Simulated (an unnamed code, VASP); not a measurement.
# W2N: VASP beside the unnamed code, part 2 of 2

One calculation is typed for both programs; each brings its own data sets. How far apart do they land? The cell is taken from a series of runs on this material, whose earlier steps may have relaxed, scaled, displaced or heated it; both programs get it as it stands.

VASP 6.6.1 and the unnamed code.

So far: Set-up; VASP: zone-centre phonons, PBE.

## 3. The unnamed code: zone-centre phonons, PBE

Level of this step: the unnamed code beside VASP: Kohn-Sham DFT, plane waves, PBE (unnamed code).

The unnamed code runs on its PAW soft_1 files.

The same cell, functional, mesh and smearing now go to the unnamed code, which takes its cutoff from its data sets.

Input file input.yaml:

```yaml
crystal:
  lattice:
    - [2.7796736243, 0.0, 0.0]
    - [-1.3898368121, 2.4554133323, 0.0]
    - [0.0, 0.0, 29.6237063742]
  atoms:
    - { symbol: "N", position: [0.0, 0.0, 0.3375674831] }
    - { symbol: W, position: [0.3308935808, 0.6617871616, 0.3859303942] }
    - { symbol: W, position: [0.6691064192, 0.3382128384, 0.289204572] }
  periodic: [true, true, false]
kpoints:
  mp_grid: { grid: [18, 18, 1] }
hamiltonian:
  xc: pbe
  pseudopotentials: { kind: paw, paw: { folder: soft_1 } }
scf:
  occupations: { method: methfessel_paxton, width: 0.2 }
output:
  eigenvalues: true
phonons:
  method: dfpt
```

On the command line:

```sh
$ dft run input.yaml --threads 4 --pin off --max-ram 16384MiB --backend cpu --events-out ev --progress --plain --runs-dir out
```

Numbers of over 12 decimals in the logs are rounded to 6 here.

The log of the run:

```text
Warning: crystal.symmetry: narrowed to the stabiliser of the run's FFT grids — unitary ops 4 → 2. A phonons.method: dfpt run fills in the rows of the dynamical matrix that it does not solve by its symmetry operations, which is exact only for operations that map its FFT grids onto themselves: filled in by any other, the frequencies could depend on the order in which like atoms are typed, or, by more than the grids' own error, on where the crystal sits among the grids' points. Excluded: 2 operations. The run can therefore solve more perturbations, solve them on more k-points, or both, and cost more. [rest of the remark cut]
Engine: dft, aarch64-unknown-linux-gnu
Pseudopotentials: kind: paw
Pseudopotential: N, paw, valence charge 5, recommended cutoff 420 eV (normal), soft_1/N.paw
Pseudopotential: W, paw, valence charge 14, recommended cutoff 420 eV (normal), soft_1/W.paw
Functional definition: PBE
  parameter kappa = 0.804
  parameter beta = 0.066725
  exchange = pbe_x(kappa = kappa, mu = beta*pi^2/3)
  correlation = pbe_c(beta = beta)
Crystal: 3 atoms, lattice volume = 202.189 Å³
Basis set: ecut = 420 eV, 3999 PW (Γ), exchange–correlation on 40×40×400 points (8 copies of the dense FFT grid, shifted against one another)
Bands: 21, of which v1, the nominal top of the filled ones, is band 17 counted from 1 (16 counted from 0)
Symmetry: 4 space group operations
k-points: 91 of 324 (irreducible under 2 space group operations, time reversal used)
Non-local potential: N, projectors of the file, l = 0: 2, l = 1: 2, l = 2: 1
Non-local potential: W, projectors of the file, l = 0: 3, l = 1: 2, l = 2: 2, l = 3: 1
PAW form: soft (Blöchl's): semilocal exchange-correlation on the pseudo side does not see the compensation charge
PAW one-centre angular grid: N, 110 points (default); XC on 64 Gauss nodes
PAW one-centre angular grid: W, 590 points (default); XC on 64 Gauss nodes
Initial density: superposition of atomic densities (neutral atoms: chi_scale 0, normalization atom)
Initial wavefunctions: pseudopotential atomic-orbital guess
Functional: x = pbe(κ = 0.804, μ = 0.219515), c = pbe(β = 0.066725)
SCF iter   1: F=—  HF=-21154.818958 eV  |F-HF|=—  |Δ(HF+E_count)|=         —  Δρ=5.42e-2  dr2=7.98e0  ethr=3.10e-3  ⟨swp⟩=11.6  Hψ=15641  notcnv=0
preconditioner: auto → LDOS  [metal: Δε(μ)=0.002 eV  Ē_g=8.236 eV  σ=0.200 eV  W_gap=0.01  n_scr=18 (ndim 8)  ℏωp=10.8 eV  f_vac=0.738  D(μ)=2.07/eV (n_scr^D=12)  β→1.0]
SCF iter   2: F=—  HF=-21153.206310 eV  |F-HF|=—  |Δ(HF+E_count)|=    1.61e0  S|Δr|=    0.00e0  Δρ=2.66e-2  dr2=1.11e0  ethr=3.10e-3  ⟨swp⟩=4.3  Hψ=6403  notcnv=0  defer=20
SCF iter   3: F=—  HF=-21152.944255 eV  |F-HF|=—  |Δ(HF+E_count)|=   2.62e-1  S|Δr|=    0.00e0  Δρ=3.90e-3  dr2=3.28e-2  ethr=3.10e-3  ⟨swp⟩=3.2  Hψ=4931  notcnv=0
SCF iter   4: F=—  HF=-21152.947784 eV  |F-HF|=—  |Δ(HF+E_count)|=   3.53e-3  S|Δr|=    0.00e0  Δρ=1.42e-3  dr2=7.09e-3  ethr=9.94e-5  ⟨swp⟩=3.4  Hψ=4316  notcnv=0
SCF iter   5: F=—  HF=-21152.946282 eV  |F-HF|=—  |Δ(HF+E_count)|=   1.50e-3  S|Δr|=    0.00e0  Δρ=4.39e-4  dr2=2.92e-4  ethr=2.15e-5  ⟨swp⟩=3.7  Hψ=4289  notcnv=0
SCF iter   6: F=—  HF=-21152.946419 eV  |F-HF|=—  |Δ(HF+E_count)|=   1.38e-4  S|Δr|=    0.00e0  Δρ=1.32e-4  dr2=5.54e-5  ethr=8.86e-7  ⟨swp⟩=3.9  Hψ=4816  notcnv=0
SCF iter   7: F=—  HF=-21152.946422 eV  |F-HF|=—  |Δ(HF+E_count)|=   2.25e-6  S|Δr|=    0.00e0  Δρ=4.32e-5  dr2=6.13e-6  ethr=1.68e-7  ⟨swp⟩=4.0  Hψ=4035  notcnv=0
SCF iter   8: F=—  HF=-21152.946426 eV  |F-HF|=—  |Δ(HF+E_count)|=   4.34e-6  S|Δr|=    0.00e0  Δρ=1.11e-5  dr2=3.68e-7  ethr=1.86e-8  ⟨swp⟩=3.6  Hψ=4391  notcnv=0
SCF iter   9: F=—  HF=-21152.946402 eV  |F-HF|=—  |Δ(HF+E_count)|=   2.44e-5  S|Δr|=    0.00e0  Δρ=2.75e-6  dr2=2.87e-8  ethr=1.12e-9  ⟨swp⟩=4.2  Hψ=4248  notcnv=0
SCF iter  10: F=—  HF=-21152.946402 eV  |F-HF|=—  |Δ(HF+E_count)|=   1.70e-8  S|Δr|=    0.00e0  Δρ=4.52e-7  dr2=3.42e-10  ethr=8.70e-11  ⟨swp⟩=3.9  Hψ=4589  notcnv=0
SCF iter  11: F=—  HF=-21152.946402 eV  |F-HF|=—  |Δ(HF+E_count)|=   4.69e-9  S|Δr|=    0.00e0  Δρ=1.17e-7  dr2=1.83e-11  ethr=1.04e-12  ⟨swp⟩=4.5  Hψ=5140  notcnv=0
SCF iter  12: F=-21152.946402 eV  HF=-21152.946402 eV  |F-HF|=7.28e-12  |Δ(HF+E_count)|=  4.73e-10  S|Δr|=    0.00e0  Δρ=2.57e-8  dr2=1.11e-12  ethr=1.00e-12  ⟨swp⟩=15.4  Hψ=16186  notcnv=0
SCF 1 converged in 12 iterations: F = -21152.946402 eV  dr2 = 1.11e-12
  greatest PAW one-centre occupation: 0.999 electrons in one spin orbital (limit 2), on the W atom at site 2 (counted from 0), in its partial waves of l = 0
DFPT response loops at Γ: preconditioner auto → none (partly filled bands, converged f_vac=0.741); β = 0.50; Broyden in place of MSR1
SCF converged after 12 iterations
Stability not checked: this state was not tested for a lower state beside it, because cold or Methfessel-Paxton smearing, or corrected tetrahedra, fill the levels in a way that the test cannot read (fill_not_monotonic; see scf.lower_state_search)
Free energy (F): -21152.946402 eV
Harris-Foulkes:  -21152.946402 eV  (|F-HF|=7.28e-12)
Internal energy: -21152.948177 eV  (E = F + TS)
E sigma→0 (E₀):  -21152.946846 eV
Entropy (-TS):   0.001776 eV (0.592 meV/atom)
Fermi energy:    -5.259763 eV
Step filling:    the computed levels leave a gap of 0.0219 eV = 0.1 smearing widths at the electron count; against every level under it full and every level over it empty, smearing changes F+E_penalty+E_count by +1.328 meV and its σ→0 estimate by +0.884 meV
--- Per-component energies (eV) ---
  E_band       = -1033.017835
  E_kinetic    = 968.386921
  E_local      = -84942.591213  (includes V_loc(G=0)·N_el)
  E_nonlocal   = -15.270416
  E_hartree    = 41917.037114
  E_xc         = -591.339337
  E_vxc        = -533.452622  (∫ρ·V_xc dr)
  E_paw        = -17283.215793  (= ΣΔE_a)
  E_vpaw       = -344.165761  (= ΣTr[D̂ρ^β])
  E_aug_tail   = 0.001111  (compensation charges beyond the density's cutoff)
  E_ewald      = 38794.043436
  E_smearing   = 0.001776  (= −TS)
  E_closure    = -0.000000  (closes the sum)
  Σ components = -21152.946402   (vs F -21152.946402, Δ=0.00e0)
--- Band table (eV; the first three rows and the last of 91) ---
  k-point 0: bands = [... 13 lower, -6.7234, -6.5386, -6.5345, -6.2200, -6.0904, -4.7941, -4.4160, -3.8731]
  k-point 1: bands = [... 13 lower, -6.9760, -6.6268, -6.5776, -5.9794, -5.9786, -4.9423, -4.4756, -3.6457]
  k-point 2: bands = [... 13 lower, -7.5433, -6.7960, -6.4558, -5.7427, -5.6508, -5.1394, -4.5205, -3.4609]
  k-point 90: bands = [... 13 lower, -7.2917, -7.0543, -6.5657, -5.0498, -4.0538, -3.6209, -2.2087, -2.0578]
--- Phonons (Γ-DFPT): 9 representative perturbations + reference, on 91 of 324 k-points (Σ response iterations 47) ---
  ASR residual: 6.177e-5 → 0.000e0 eV/Å²; symmetrization residual: 1.036e-5 eV/Å²
  The last average, over the group as it would stand without the narrowing to the FFT grids, took up to 2.883e-6 eV/Å² of the zone centre's force constants
  ASR residual per site (eV/Å²): 4.31e-5 6.18e-5 6.11e-5
  Γ frequencies (cm⁻¹): 0.00 0.00 0.00 81.37 89.59 138.68 277.99 296.29 585.40
  non-analytic LO–TO correction: not included (Born effective charges unavailable; polar crystals: no LO–TO splitting at Γ)
```

Elapsed: 2.5 min, on 4 threads of Arm Neoverse V1, shared host; peak memory 1.3 GiB.

## 4. Differences

Known differences besides the potentials themselves: the unnamed code cuts the interaction across the vacuum, VASP repeats the sheet without a dipole correction; the data sets hold 33 valence electrons in the unnamed code (on its PAW soft_1 files) and 17 in VASP; the cutoff is 420 eV in the unnamed code and 600 eV in VASP. Total energies have different zeros and are not compared.

The two programs side by side:

```
             quantity  unnamed  VASP  difference
optical mode 1 (cm⁻¹)    81.4   83.9     -3.01 %
optical mode 2 (cm⁻¹)    89.6   91.7     -2.33 %
optical mode 3 (cm⁻¹)   138.7  141.1     -1.74 %
optical mode 4 (cm⁻¹)   278.0  292.8     -5.05 %
optical mode 5 (cm⁻¹)   296.3  308.6     -3.99 %
optical mode 6 (cm⁻¹)   585.4  600.4     -2.50 %
```

Modes are paired by rising frequency, not by their patterns, so a pair may set unlike modes beside each other; they are those without the splitting of longitudinal modes. Where the cell holds vacuum, a pressure given here is an average over it and none of the material.

## 5. Outcome

```
r.m.s. difference of the optical zone-centre modes, each program's sorted by frequency (zone-centre phonons, PBE) : 10 cm⁻¹
difference in optical mode 4 (zone-centre phonons, PBE)                                                           : -5.1 %
```

**Reading.** The r.m.s. difference of the optical zone-centre modes, each program's sorted by frequency is 10 cm⁻¹ (zone-centre phonons, PBE). The data sets hold unlike numbers of valence electrons (33 in the unnamed code and 17 in VASP), so part of the differences may come from the potentials. Among the rows given in per cent, the largest difference of the zone-centre phonons, PBE pair is in optical mode 4, -5.1 %. What causes the difference of the zone-centre phonons, PBE pair stays open here. How closely two codes agree says nothing of how well the functional describes the real material.

[Lines on the potential files, build, host, timing and source positions are cut from VASP's logs without a mark.]

[Logs are printed without paths, hosts, clocks, repeated set-up lines and the standing remarks that a program may print on its own settings, such as how far it seeks lower states.]

[Hosts, paths, dates, database ids (printed as entryN), source tags and the programs' standing remarks are cut or masked in the printed files.]

[VASP runs that did not converge can be left out without a line of their own.]
